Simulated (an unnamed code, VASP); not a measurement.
**One calculation of Be3As2, two programs**

```
Be As
1.0
     3.64382    0.00000    0.00000
    -1.82191    3.15564    0.00000
     0.00000    0.00000    5.98786
Be As
3 2
Cartesian
  1.8219 1.0519 5.3052
  0.0000 0.0000 2.9939
  0.0000 2.1038 0.6827
  0.0000 2.1038 4.3885
  1.8219 1.0519 1.5994
```

Change from the starting cell: ordered vacancies on the anion sites of rock salt (P-3m1, No. 164).

Alike in both runs: task relaxation of cell and atoms; functional PBE; k mesh 12 × 12 × 6; occupations gaussian, width 0.1 eV; no spin polarisation.

```csv
,VASP,unnamed code
version,VASP 6.6.1,unnamed code
potentials or method,"VASP PAW PBE potentials, release 64 (Be, As)","scalar-relativistic, plane waves, PAW"
plane-wave cutoff (eV),600,420
valence electrons in the cell,16,36
```

```csv
,VASP,unnamed code,unnamed code less VASP
"gap on the k mesh at the Fermi level, each at its own relaxed structure (eV)",none,none,-
relaxed volume (Å³/atom),13.76,13.71,-0.050
relaxed cell length with the largest relative difference (Å),6.023,6.015,-0.0080
energy change over the relaxation (meV/atom),-1,-1,+0.1
```

A gap of «none» marks a metal or a gap that the smearing closes. The two sets of potentials don't hold the same shells in valence.

How long it took:

|  | VASP | unnamed code |
| --- | --- | --- |
| wall time | not given | 71 s |
| run on | 1 core | 1 thread |
| processor | Intel Xeon Platinum 8488C (Sapphire Rapids) | Arm Neoverse V1 |
| launch command | `mpirun -np 1 vasp_std > vasp.out` | `dft run input.yaml --threads 1 --pin off --max-ram 2048MiB --backend cpu --events-out ev --progress --plain --runs-dir out` |

Each time is that of a single run on a host shared with other jobs, which can slow it. The unnamed code's time covers its whole relaxation, of 7 steps. The unnamed code was a development build.
